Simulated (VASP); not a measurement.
# WAu (P6_3/mmc) in VASP: settings compared

One crystal, WAu, is run at these levels: PBE, PBEsol, PBEsol+D3(BJ)+U; tasks: relaxation of cell and atoms, relaxation of the atoms.

All numbers are computed with VASP 6.6.1; they aren't measurements. Logs are shortened: lines on timing, memory, paths and dates and some standing lists are left out, and cuts for length are marked.

## Step 1: Starting point

Symmetry: P6_3/mmc, No. 194, hexagonal system. Conventional cell: a = 3.875 Å, b = 3.875 Å, c = 5.681 Å, α = 90.00°, β = 90.00°, γ = 120.00°. W (site symmetry -6m2) is surrounded by 6 Au at 2.65 Å. Au (site symmetry -3m) is surrounded by 6 W at 2.65 Å and 2 Au at 2.84 Å.

The cell was built by a generator and needn't be a form met in nature.

## Step 2: Relaxation of cell and atoms, PBE

File INCAR:

```
SYSTEM = WAu
PREC = Accurate
ENCUT = 600
EDIFF = 1E-6
ISMEAR = 1
SIGMA = 0.1
LREAL = .FALSE.
LASPH = .TRUE.
NELM = 80
ALGO = Normal
ISIF = 3
LWAVE = .FALSE.
LCHARG = .FALSE.
GGA = PE
IBRION = 2
NSW = 60
EDIFFG = -0.005
```

File KPOINTS:

```
regular mesh
0
G
  8 8 5
  0 0 0
```

File POSCAR:

```
WAu
1.0
    3.8746706400      0.0000000000      0.0000000000
   -1.9373353200      3.3555632100      0.0000000000
    0.0000000000      0.0000000000      5.6807456400
W Au
2 2
Direct
    0.6666666700      0.3333333300      0.2500000000
    0.3333333300      0.6666666700      0.7500000000
    0.0000000000      0.0000000000      0.0000000000
    0.0000000000      0.0000000000      0.5000000000
```

Potentials or basis: VASP PAW PBE potentials, release 64 (W_sv, Au).

Started as:

```console
$ cat potpaw_PBE.64/W_sv/POTCAR potpaw_PBE.64/Au/POTCAR > POTCAR
$ mpirun -np 1 vasp_std > vasp.out
```

OUTCAR:

```text
SYSTEM = WAu
   PREC = Accurate
   ENCUT = 600
   EDIFF = 1E-6
   ISMEAR = 1
   LREAL = .FALSE.
   LASPH = .TRUE.
   NELM = 80
   ISIF = 3
   GGA = PE
   IBRION = 2
   NSW = 60
   EDIFFG = -0.005

 ion  position               nearest neighbor table
   1  0.667  0.333  0.250-   3 2.65   4 2.65   3 2.65   4 2.65   3 2.65   4 2.65
   2  0.333  0.667  0.750-   3 2.65   4 2.65   3 2.65   4 2.65   3 2.65   4 2.65
   3  0.000  0.000  0.000-   1 2.65   2 2.65   1 2.65   2 2.65   1 2.65   2 2.65   4 2.84   4 2.84

   4  0.000  0.000  0.500-   1 2.65   2 2.65   1 2.65   2 2.65   1 2.65   2 2.65   3 2.84   3 2.84

  LATTYP: Found a hexagonal cell.
 ALAT       =     3.8746706400
 C/A-ratio  =     1.4661234897

  Lattice vectors:

 A1 = (   3.8746706400,   0.0000000000,   0.0000000000)
 A2 = (  -1.9373353200,   3.3555632100,   0.0000000000)
 A3 = (   0.0000000000,   0.0000000000,   5.6807456400)

Analysis of symmetry for initial positions (statically):
=====================================================================
 Subroutine PRICEL returns:
 Original cell was already a primitive cell.

 Routine SETGRP: Setting up the symmetry group for a
 hexagonal supercell.

 Subroutine GETGRP returns: Found 24 space group operations
 (whereof 12 operations were pure point group operations)
 out of a pool of 24 trial point group operations.

The static configuration has the point symmetry D_3d.
 The point group associated with its full space group is D_6h.

Analysis of symmetry for dynamics (positions and initial velocities):
=====================================================================
 Subroutine PRICEL returns:
 Original cell was already a primitive cell.

 Routine SETGRP: Setting up the symmetry group for a
 hexagonal supercell.

 Subroutine GETGRP returns: Found 24 space group operations
 (whereof 12 operations were pure point group operations)
 out of a pool of 24 trial point group operations.

The dynamic configuration has the point symmetry D_3d.
 The point group associated with its full space group is D_6h.

 Subroutine INISYM returns: Found 24 space group operations
 (whereof 12 operations are pure point group operations),
 and found     1 'primitive' translations

----------------------------------------------------------------------------------------

                                     Primitive cell

  volume of cell :      73.8594

  direct lattice vectors                    reciprocal lattice vectors
     3.874670640  0.000000000  0.000000000     0.258086452  0.149006283  0.000000000
    -1.937335320  3.355563210  0.000000000     0.000000000  0.298012565  0.000000000
     0.000000000  0.000000000  5.680745640     0.000000000  0.000000000  0.176033229

  length of vectors
     3.874670640  3.874670644  5.680745640     0.298012566  0.298012565  0.176033229

  position of ions in fractional coordinates (direct lattice)
     0.666666670  0.333333330  0.250000000
     0.333333330  0.666666670  0.750000000
     0.000000000  0.000000000  0.000000000
     0.000000000  0.000000000  0.500000000

  ion indices of the primitive-cell ions
   primitive index   ion index
                 1           1
                 2           2
                 3           3
                 4           4

----------------------------------------------------------------------------------------

 KPOINTS: regular mesh

Automatic generation of k-mesh.
 Grid dimensions read from file:
 generate k-points for:    8    8    5

 Generating k-lattice:

  Cartesian coordinates                     Fractional coordinates (reciprocal lattice)
     0.032260807  0.018625785  0.000000000     0.125000000  0.000000000  0.000000000
     0.000000000  0.037251571  0.000000000     0.000000000  0.125000000  0.000000000
     0.000000000  0.000000000  0.035206646     0.000000000  0.000000000  0.200000000

  Length of vectors
     0.037251571  0.037251571  0.035206646

  Shift w.r.t. Gamma in fractional coordinates (k-lattice)
     0.000000000  0.000000000  0.000000000

 Subroutine IBZKPT returns following result:
 ===========================================

 Found     30 irreducible k-points:

 Following reciprocal coordinates:
            Coordinates               Weight
  0.000000  0.000000  0.000000      1.000000
  0.125000 -0.000000  0.000000      6.000000
  0.250000 -0.000000  0.000000      6.000000
  0.375000 -0.000000  0.000000      6.000000
  0.500000 -0.000000  0.000000      3.000000
  0.125000  0.125000  0.000000      6.000000
[... 16 lines left out ...]
  0.250000 -0.000000  0.400000     12.000000
  0.375000 -0.000000  0.400000     12.000000
 [... further k-points ...]
   k-points           NKPTS =     30   k-points in BZ     NKDIM =     30   number of bands    NBANDS=     30
   number of dos      NEDOS =    301   number of ions     NIONS =      4
   total plane-waves  NPLWV =  49152
   dimension x,y,z NGX =    32 NGY =   32 NGZ =   48
   dimension x,y,z NGXF=    64 NGYF=   64 NGZF=   96
   ions per type =               2   2
   NGX,Y,Z   is equivalent  to a cutoff of  13.73, 13.73, 14.05 a.u.
   NGXF,Y,Z  is equivalent  to a cutoff of  27.46, 27.46, 28.09 a.u.
 SYSTEM =  WAu
   PREC   = accura    normal or accurate (medium, high low for compatibility)
   ISTART =      0    job   : 0-new  1-cont  2-samecut
   ICHARG =      2    charge: 1-file 2-atom 10-const
   ISPIN  =      1    spin polarized calculation?
   LNONCOLLINEAR =      F non collinear calculations
   LSORBIT =      F    spin-orbit coupling
   LASPH  =      T    aspherical Exc in radial PAW
   ENCUT  =  600.0 eV  44.10 Ry    6.64 a.u.   7.74  7.74 11.35*2*pi/ulx,y,z
   NELM   =     80;   NELMIN=  2; NELMDL= -5     # of ELM steps
   EDIFF  = 0.1E-05   stopping-criterion for ELM
   LREAL  =      F    real-space projection
   EDIFFG = -.5E-02   stopping-criterion for IOM
   NSW    =     60    number of steps for IOM
   IBRION =      2    ionic relax: 0-MD 1-quasi-New 2-CG
   NFREE  =      1    steps in history (QN), initial steepest desc. (CG)
   ISIF   =      3    stress and relaxation
   ISYM   =      2    0-nonsym 1-usesym 2-fastsym
   POTIM  = 0.5000    time-step for ionic-motion
   TEBEG  =    0.0;   TEEND  =   0.0 temperature during run
   PSTRESS=    0.0 pullay stress
   NELECT =      50.0000    total number of electrons
   NUPDOWN=      -1.0000    fix difference up-down
   EMIN   =  10.00;   EMAX   =-10.00  energy-range for DOS
   EFERMI =   0.00;   METHOD = LEGACY
   ISMEAR =     1;   SIGMA  =   0.10  broadening in eV -4-tet -1-fermi 0-gaus
   EFERMI_NEDOS =   21; number of points for ismear=-14 and -15
   IALGO  =     38    algorithm
   IMIX   =      4    mixing-type and parameters
     AMIX     =   0.40;   BMIX     =  1.00
     AMIX_MAG =   1.60;   BMIX_MAG =  1.00
  volume/ion in A,a.u.               =      18.46       124.61
  Fermi-wavevector in a.u.,A,eV,Ry     =   1.437462  2.716409 28.113670  2.066296
  Thomas-Fermi vector in A             =   2.556537
   LORBIT       =      0    0 simple, 1 ext, 2 COOP (PROOUT), +10 PAW based schemes
   GGA     = PE    functional components
   LHFCALC =     F    Hartree Fock is set to
   AEXX    =    0.0000 exact exchange contribution
   IVDW    =     0    specifies the selected vdW correction
   LEPSILON=     F    determine dielectric tensor
   LRPA    =     F    only Hartree local field effects (RPA)
 conjugate gradient relaxation of ions
 non-spin polarized calculation
 Methfessel and Paxton  Order N= 1 SIGMA  =   0.10
  energy-cutoff  :      600.00
  volume of cell :       73.86
 maximum number of plane-waves:      2489
 NGX is ok and might be reduce to    32
   NGX = 15   NGY = 15   NGZ = 23

--------------------------------------- Ionic step        1  -------------------------------------------

 number of electron      50.0000001 magnetization

 Free energy of the ion-electron system (eV)
  ---------------------------------------------------
  ext. energy  EPLUGINS =         0.00000000
  ---------------------------------------------------
  free energy    TOTEN  =       -26.16880822 eV

  energy without entropy =      -26.16521607  energy(sigma->0) =      -26.16761084

------------------------ aborting loop because EDIFF is reached ----------------------------------------

  FORCE on cell =-STRESS in cart. coord.  units (eV):
  Direction    XX          YY          ZZ          XY          YZ          ZX
  --------------------------------------------------------------------------------------
  -------------------------------------------------------------------------------------
  Total        5.6663817      5.6663817      5.7437840     -0.0000000     -0.0000000      0.0000000
  in kB      122.9166878    122.9166882    124.5957198     -0.0000000     -0.0000000      0.0000000
  external PRESSURE =     123.4763653 kB  Pullay stress =       0.0000000 kB
[... 95 lines left out ...]
  FREE ENERGIE OF THE ION-ELECTRON SYSTEM (eV)
  ---------------------------------------------------
  free  energy   TOTEN  =       -26.3301391993 eV

  energy  without entropy=      -26.3260808829  energy(sigma->0) =      -26.32878643

[... ionic steps 4 to 7 ...]

--------------------------------------- Ionic step        8  -------------------------------------------

 number of electron      49.9999999 magnetization

------------------------ aborting loop because EDIFF is reached ----------------------------------------

  FORCE on cell =-STRESS in cart. coord.  units (eV):
  Direction    XX          YY          ZZ          XY          YZ          ZX
  --------------------------------------------------------------------------------------
  -------------------------------------------------------------------------------------
  Total        0.0666339      0.0666339      0.0627463      0.0000000      0.0000000      0.0000000
  in kB        1.3643985      1.3643986      1.2847961      0.0000000      0.0000000      0.0000000
  external PRESSURE =       1.3378644 kB  Pullay stress =       0.0000000 kB
[... 61 lines left out ...]
  energy  without entropy=      -26.3266017545  energy(sigma->0) =      -26.32924023

--------------------------------------- Ionic step       10  -------------------------------------------

 number of electron      49.9999999 magnetization

 Free energy of the ion-electron system (eV)
  ---------------------------------------------------
  ext. energy  EPLUGINS =         0.00000000
  ---------------------------------------------------
  free energy    TOTEN  =       -26.33056956 eV

  energy without entropy =      -26.32661235  energy(sigma->0) =      -26.32925049

 E-fermi :   8.5168     XC(G=0): -12.0874

 val. band max:        8.5042725265   @ k =   0.3750   0.1250   0.2000
 cond. band min:       8.5352179281   @ k =   0.5000  -0.0000   0.2000
 fundamental gap:      0.0309454016
 Fermi energy:         8.5167700920

 k-point     1 :       0.0000    0.0000    0.0000
  band No.  band energies     occupation
      1     -66.2585      2.00000
      2     -66.2559      2.00000
      3     -30.4118      2.00000
      4     -30.4118      2.00000
      5     -30.4040      2.00000
      6     -30.3896      2.00000
[... 781 lines left out ...]
     29       9.4612     -0.00000
     30       9.8803     -0.00000

 [... further k-points ...]
[... 5 lines left out ...]
  --------------------------------------------------------------------------------------
  -------------------------------------------------------------------------------------
  Total        0.0198951      0.0198951      0.0168342     -0.0000000     -0.0000000      0.0000000
  in kB        0.4071369      0.4071369      0.3444986     -0.0000000     -0.0000000      0.0000000
  external PRESSURE =       0.3862575 kB  Pullay stress =       0.0000000 kB
[... 19 lines left out ...]
  FREE ENERGIE OF THE ION-ELECTRON SYSTEM (eV)
  ---------------------------------------------------
  free  energy   TOTEN  =       -26.3305695631 eV

  energy  without entropy=      -26.3266123483  energy(sigma->0) =      -26.32925049

 reached required accuracy - stopping structural energy minimisation
```

It took 5.4 min on 1 thread of Intel Xeon Platinum 8259CL at 2.50GHz (Skylake/Cascade Lake), shared host; peak memory 0.27 GiB.

Results:

```
Free energy                            : -26.3306 eV
Relaxed volume                         : 19.57 Å³/atom
Relaxed cell                           : a = 3.951 Å, b = 3.951 Å, c = 5.790 Å, α = 90.00°, β = 90.00°, γ = 120.00°
Space group after relaxing (to 0.05 Å) : P6_3/mmc (No. 194)
Energy gained by relaxing              : 40.4 meV/atom
Ionic steps                            : 10
Pressure after relaxing                : 0.0 GPa
Band gap on the k mesh                 : none (metal or under the smearing width)
```

The path:
| step | energy change (eV) | largest force (eV/Å) | pressure (GPa) | volume (Å³) |
| --- | --- | --- | --- | --- |
| 1 | 0.0000 | 0.0000 | 12.35 | 73.86 |
| 2 | 0.6089 | 0.0000 | -18.04 | 90.14 |
| 3 | -0.1613 | 0.0000 | -0.56 | 78.54 |
| 4 | -0.1618 | 0.0000 | -0.05 | 78.32 |
| 5 | -0.1617 | 0.0000 | 0.17 | 78.23 |
| 6 | -0.1617 | 0.0000 | 0.16 | 78.23 |
| 7 | -0.1617 | 0.0000 | 0.14 | 78.24 |
| 8 | -0.1617 | 0.0000 | 0.13 | 78.25 |
| 9 | -0.1618 | 0.0000 | 0.10 | 78.26 |
| 10 | -0.1618 | 0.0000 | 0.04 | 78.29 |

Final structure:
```yaml
crystal:
  lattice:
    - [3.95145, 0.00000, 0.00000]
    - [-1.97573, 3.42206, 0.00000]
    - [0.00000, 0.00000, 5.78993]
  atoms:
    - { symbol: W, position: [0.66667, 0.33333, 0.25000] }
    - { symbol: W, position: [0.33333, 0.66667, 0.75000] }
    - { symbol: Au, position: [0.00000, 0.00000, 0.00000] }
    - { symbol: Au, position: [0.00000, 0.00000, 0.50000] }
```

Levels at points of the mesh, in eV from the Fermi level:
```
           k point  band 22  band 23  band 24  band 25  band 26  band 27  band 28  band 29
(0.00, 0.00, 0.00)    -1.73    -0.85     0.04     0.04     0.74     1.37     1.37     1.50
(0.50, 0.00, 0.00)    -1.68    -1.63    -1.58    -0.03     0.32     0.37     1.36     1.50
```

(Continued in part 2 of 2.)
